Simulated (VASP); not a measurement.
# Pd in VASP: electric field gradients with PBE

Aim: the electric field gradients of Pd with PBE.

All numbers are computed with VASP 6.6.1; they aren't measurements. Logs are shortened: lines on timing, memory, paths and dates and some standing lists are left out, and cuts for length are marked.

## Step 1: The cell of the first run

The cell holds a slab with vacuum, 7 atoms: a = 2.789 Å, b = 2.789 Å, c = 26.015 Å, α = 90.00°, β = 90.00°, γ = 90.00°.

## Step 2: Electric field gradients, PBE

File INCAR:

```
SYSTEM = Pd
PREC     = Accurate       ! precision mode
ENCUT    = 520            ! plane-wave cutoff, eV
EDIFF    = 1E-8           ! SCF threshold, eV
ISMEAR   = -1             ! smearing method
SIGMA    = 0.05           ! smearing width, eV
LREAL    = .FALSE.        ! projectors in reciprocal space
LASPH    = .TRUE.         ! aspherical terms in the spheres
NELM     = 100            ! most SCF steps
ALGO     = Normal         ! electronic algorithm
ISIF     = 2              ! what is computed and relaxed
LWAVE    = .FALSE.        ! write WAVECAR
LCHARG   = .FALSE.        ! write CHGCAR
GGA      = PE             ! functional
LEFG     = .TRUE.       
NBANDS   = 44             ! bands
```

File KPOINTS:

```
regular mesh
0
G
  16 16 1
  0 0 0
```

File POSCAR:

```
Pd
1.0
    2.7887582117      0.0000000000      0.0000000000
    0.0000000000      2.7887582117      0.0000000000
    0.0000000000      0.0000000000     26.0147444167
Pd
7
Direct
    0.0000000000      0.0000000000      0.7260961993
    0.5000000000      0.5000000000      0.6513812585
    0.0000000000      0.0000000000      0.5758012380
    0.5000000000      0.5000000000      0.5000000000
    0.0000000000      0.0000000000      0.4241987620
    0.5000000000      0.5000000000      0.3486187415
    0.0000000000      0.0000000000      0.2739038007
```

Potentials or basis: VASP PAW PBE potentials, release 64 (Pd).

Run with:

```console
$ cat potpaw_PBE.64/Pd/POTCAR > POTCAR
$ mpirun -np 1 vasp_std > vasp.out
```

OUTCAR:

```text
SYSTEM = Pd
   PREC = Accurate
   ENCUT = 520
   EDIFF = 1E-8
   ISMEAR = -1
   LREAL = .FALSE.
   LASPH = .TRUE.
   NELM = 100
   ISIF = 2
   GGA = PE

 ion  position               nearest neighbor table
   1  0.000  0.000  0.726-   2 2.77   2 2.77   2 2.77   2 2.77
   2  0.500  0.500  0.651-   1 2.77   1 2.77   1 2.77   1 2.77   3 2.78   3 2.78   3 2.78   3 2.78

   3  0.000  0.000  0.576-   2 2.78   2 2.78   2 2.78   2 2.78   4 2.79   4 2.79   4 2.79   4 2.79

   4  0.500  0.500  0.500-   3 2.79   5 2.79   3 2.79   5 2.79   3 2.79   5 2.79   3 2.79   5 2.79

   5  0.000  0.000  0.424-   6 2.78   6 2.78   6 2.78   6 2.78   4 2.79   4 2.79   4 2.79   4 2.79

   6  0.500  0.500  0.349-   7 2.77   7 2.77   7 2.77   7 2.77   5 2.78   5 2.78   5 2.78   5 2.78

   7  0.000  0.000  0.274-   6 2.77   6 2.77   6 2.77   6 2.77

  LATTYP: Found a simple tetragonal cell.
 ALAT       =     2.7887582117
 C/A-ratio  =     9.3284331024

  Lattice vectors:

 A1 = (   2.7887582117,   0.0000000000,   0.0000000000)
 A2 = (   0.0000000000,   2.7887582117,   0.0000000000)
 A3 = (   0.0000000000,   0.0000000000,  26.0147444167)

Analysis of symmetry for initial positions (statically):
=====================================================================
 Subroutine PRICEL returns:
 Original cell was already a primitive cell.

 Routine SETGRP: Setting up the symmetry group for a
 simple tetragonal supercell.

 Subroutine GETGRP returns: Found 16 space group operations
 (whereof 16 operations were pure point group operations)
 out of a pool of 16 trial point group operations.

The static configuration has the point symmetry D_4h.

Analysis of symmetry for dynamics (positions and initial velocities):
=====================================================================
 Subroutine PRICEL returns:
 Original cell was already a primitive cell.

 Routine SETGRP: Setting up the symmetry group for a
 simple tetragonal supercell.

 Subroutine GETGRP returns: Found 16 space group operations
 (whereof 16 operations were pure point group operations)
 out of a pool of 16 trial point group operations.

The dynamic configuration has the point symmetry D_4h.

 Subroutine INISYM returns: Found 16 space group operations
 (whereof 16 operations are pure point group operations),
 and found     1 'primitive' translations

----------------------------------------------------------------------------------------

                                     Primitive cell

  volume of cell :     202.3212

  direct lattice vectors                    reciprocal lattice vectors
     2.788758212  0.000000000  0.000000000     0.358582539  0.000000000  0.000000000
     0.000000000  2.788758212  0.000000000     0.000000000  0.358582539  0.000000000
     0.000000000  0.000000000 26.014744417     0.000000000  0.000000000  0.038439740

  length of vectors
     2.788758212  2.788758212 26.014744417     0.358582539  0.358582539  0.038439740

  position of ions in fractional coordinates (direct lattice)
     0.000000000  0.000000000  0.726096199
     0.500000000  0.500000000  0.651381259
     0.000000000  0.000000000  0.575801238
     0.500000000  0.500000000  0.500000000
     0.000000000  0.000000000  0.424198762
     0.500000000  0.500000000  0.348618741
     0.000000000  0.000000000  0.273903801

  ion indices of the primitive-cell ions
   primitive index   ion index
                 1           1
                 2           2
                 3           3
                 4           4
                 5           5
                 6           6
                 7           7

----------------------------------------------------------------------------------------

 KPOINTS: regular mesh

Automatic generation of k-mesh.
 Grid dimensions read from file:
 generate k-points for:   16   16    1
[... 58 lines left out ...]
   ISPIN  =      1    spin polarized calculation?
   LNONCOLLINEAR =      F non collinear calculations
   LSORBIT =      F    spin-orbit coupling
   LASPH  =      T    aspherical Exc in radial PAW
   ENCUT  =  520.0 eV  38.22 Ry    6.18 a.u.   5.19  5.19 48.37*2*pi/ulx,y,z
   NELM   =    100;   NELMIN=  2; NELMDL= -5     # of ELM steps
   EDIFF  = 0.1E-07   stopping-criterion for ELM
   LREAL  =      F    real-space projection
   EDIFFG = 0.1E-06   stopping-criterion for IOM
   NSW    =      0    number of steps for IOM
   IBRION =     -1    ionic relax: 0-MD 1-quasi-New 2-CG
   NFREE  =      0    steps in history (QN), initial steepest desc. (CG)
   ISIF   =      2    stress and relaxation
   ISYM   =      2    0-nonsym 1-usesym 2-fastsym
   POTIM  = 0.5000    time-step for ionic-motion
   TEBEG  =    0.0;   TEEND  =   0.0 temperature during run
   PSTRESS=    0.0 pullay stress
   NELECT =      70.0000    total number of electrons
   NUPDOWN=      -1.0000    fix difference up-down
   EMIN   =  10.00;   EMAX   =-10.00  energy-range for DOS
   EFERMI =   0.00;   METHOD = LEGACY
   ISMEAR =    -1;   SIGMA  =   0.05  broadening in eV -4-tet -1-fermi 0-gaus
   EFERMI_NEDOS =   21; number of points for ismear=-14 and -15
   IALGO  =     38    algorithm
   IMIX   =      4    mixing-type and parameters
     AMIX     =   0.40;   BMIX     =  1.00
     AMIX_MAG =   1.60;   BMIX_MAG =  1.00
  volume/ion in A,a.u.               =      28.90       195.05
  Fermi-wavevector in a.u.,A,eV,Ry     =   1.149283  2.171830 17.971283  1.320852
  Thomas-Fermi vector in A             =   2.285954
   LORBIT       =      0    0 simple, 1 ext, 2 COOP (PROOUT), +10 PAW based schemes
   GGA     = PE    functional components
   LHFCALC =     F    Hartree Fock is set to
   AEXX    =    0.0000 exact exchange contribution
   IVDW    =     0    specifies the selected vdW correction
   LEPSILON=     F    determine dielectric tensor
   LRPA    =     F    only Hartree local field effects (RPA)
 non-spin polarized calculation
  energy-cutoff  :      520.00
  volume of cell :      202.32
 maximum number of plane-waves:      5512
 NGX is ok and might be reduce to    24
   NGX = 11   NGY = 11   NGZ = 97

 number of electron      70.0000027 magnetization

 Free energy of the ion-electron system (eV)
  ---------------------------------------------------
  ext. energy  EPLUGINS =         0.00000000
  ---------------------------------------------------
  free energy    TOTEN  =       -35.10692123 eV

  energy without entropy =      -34.96890294  energy(sigma->0) =      -35.03791208

 E-fermi :   2.4667     XC(G=0):  -7.5400

 val. band max:        2.4656211286   @ k =   0.5000   0.2500   0.0000
 cond. band min:       2.4686449200   @ k =   0.4375   0.2500   0.0000
 fundamental gap:      0.0030237914
 Fermi energy:         2.4667085206

 k-point     1 :       0.0000    0.0000    0.0000
  band No.  band energies     occupation
      1      -4.1748      2.00000
      2      -3.5680      2.00000
      3      -2.7272      2.00000
      4      -2.5073      2.00000
      5      -2.2928      2.00000
      6      -2.2646      2.00000
[... 1117 lines left out ...]
     43       7.9251      0.00000
     44       7.9523      0.00000

 [... further k-points ...]
[... 5 lines left out ...]
  --------------------------------------------------------------------------------------
  -------------------------------------------------------------------------------------
  Total       -2.1781167     -2.1781167     -0.2170252      0.0000000      0.0000000     -0.0000000
  in kB      -17.2484642    -17.2484642     -1.7186183      0.0000000      0.0000000     -0.0000000
  external PRESSURE =     -12.0718489 kB  Pullay stress =       0.0000000 kB

 VOLUME and BASIS-vectors are now :
 -----------------------------------------------------------------------------
  energy-cutoff  :      520.00
  volume of cell :      202.32
      direct lattice vectors                 reciprocal lattice vectors
     2.788758212  0.000000000  0.000000000     0.358582539  0.000000000  0.000000000
     0.000000000  2.788758212  0.000000000     0.000000000  0.358582539  0.000000000
     0.000000000  0.000000000 26.014744417     0.000000000  0.000000000  0.038439740

 POSITION                                       TOTAL-FORCE (eV/Angst)
 -----------------------------------------------------------------------------------
      0.00000      0.00000     18.88921         0.000000      0.000000     -0.012163
      1.39438      1.39438     16.94552        -0.000000     -0.000000      0.000777
      0.00000      0.00000     14.97932        -0.000000      0.000000     -0.005942
      1.39438      1.39438     13.00737         0.000000     -0.000000     -0.000000
      0.00000      0.00000     11.03542         0.000000      0.000000      0.005942
      1.39438      1.39438      9.06923         0.000000     -0.000000     -0.000777
      0.00000      0.00000      7.12554         0.000000      0.000000      0.012163
 -----------------------------------------------------------------------------------
    total drift:                                0.000000     -0.000000     -0.000000

  FREE ENERGIE OF THE ION-ELECTRON SYSTEM (eV)
  ---------------------------------------------------
  free  energy   TOTEN  =       -35.1069212307 eV

  energy  without entropy=      -34.9689029351  energy(sigma->0) =      -35.03791208

 Electric field gradients (V/A^2)
---------------------------------------------------------------------
 ion       V_xx      V_yy      V_zz      V_xy      V_xz      V_yz
---------------------------------------------------------------------
   1      10.187    10.187   -20.374     0.000    -0.000     0.000
   2      -4.429    -4.429     8.858    -0.000     0.000     0.000
   3       0.647     0.647    -1.295    -0.000    -0.000     0.000
   4      -0.107    -0.107     0.215     0.000    -0.000    -0.000
   5       0.647     0.647    -1.295    -0.000    -0.000     0.000
   6      -4.429    -4.429     8.858    -0.000    -0.000    -0.000
   7      10.187    10.187   -20.374    -0.000     0.000     0.000
---------------------------------------------------------------------

 Electric field gradients after diagonalization (V/A^2)
 (convention: |V_zz| > |V_xx| > |V_yy|)
----------------------------------------------------------------------
 ion       V_xx      V_yy      V_zz     asymmetry (V_yy - V_xx)/ V_zz
----------------------------------------------------------------------
   1      10.187    10.187   -20.374       0.000
   2      -4.429    -4.429     8.858       0.000
   3       0.647     0.647    -1.295       0.000
   4      -0.107    -0.107     0.215       0.000
   5       0.647     0.647    -1.295       0.000
   6      -4.429    -4.429     8.858       0.000
   7      10.187    10.187   -20.374       0.000
----------------------------------------------------------------------

           NMR quadrupolar parameters

 Cq : quadrupolar parameter    Cq=e*Q*V_zz/h
 eta: asymmetry parameters     (V_yy - V_xx)/ V_zz
 Q  : nuclear electric quadrupole moment in mb (millibarn)
----------------------------------------------------------------------
 ion       Cq(MHz)       eta       Q (mb)
----------------------------------------------------------------------
   1      -0.049       0.000       1.000
   2       0.021       0.000       1.000
   3      -0.003       0.000       1.000
   4       0.001       0.000       1.000
   5      -0.003       0.000       1.000
   6       0.021       0.000       1.000
   7      -0.049       0.000       1.000
----------------------------------------------------------------------
```

It took 7.4 min on 1 thread of Intel Xeon Platinum 8488C (Sapphire Rapids), shared host; peak memory 0.49 GiB.

Results:

```
Free energy                             : -35.1069 eV
Largest force                           : 0.012 eV/Å
Band gap on the k mesh                  : zero (bands 35 and 36 overlap by 0.97 eV)
Largest electric field gradient by atom : Pd -20.4, +8.9, -1.3, +0.2 (each value once) V/Å²
```

Forces in eV/Å, atoms in the order of the input:
```
Pd   0.000  0.000 -0.012
Pd   0.000  0.000  0.001
Pd   0.000  0.000 -0.006
Pd   0.000  0.000  0.000
Pd   0.000  0.000  0.006
Pd   0.000  0.000 -0.001
Pd   0.000  0.000  0.012
```

Levels at points of the mesh, in eV from the Fermi level:
```tsv
k point	band 33	band 34	band 35	band 36	band 37	band 38
(0.00, 0.00, 0.00)	-0.50	-0.25	-0.08	-0.08	-0.05	-0.02
(0.50, 0.00, 0.00)	-0.13	-0.10	-0.03	1.38	1.59	1.91
(0.50, 0.50, 0.00)	0.27	0.58	0.58	3.85	3.85	5.08
```

Electric field gradients, principal values (V/Å²):
| atom | least | middle | greatest (by size) |
| --- | --- | --- | --- |
| 1 Pd | 10.187 | 10.187 | -20.374 |
| 2 Pd | -4.429 | -4.429 | 8.858 |
| 3 Pd | 0.647 | 0.647 | -1.295 |
| 4 Pd | -0.107 | -0.107 | 0.215 |
| 5 Pd | 0.647 | 0.647 | -1.295 |
| 6 Pd | -4.429 | -4.429 | 8.858 |
| 7 Pd | 10.187 | 10.187 | -20.374 |

Caveat: there is no dipole correction, which matters where the two faces differ; without QUAD_EFG the Cq values of the log hold for a quadrupole moment of 1 mb, not for the nuclei.
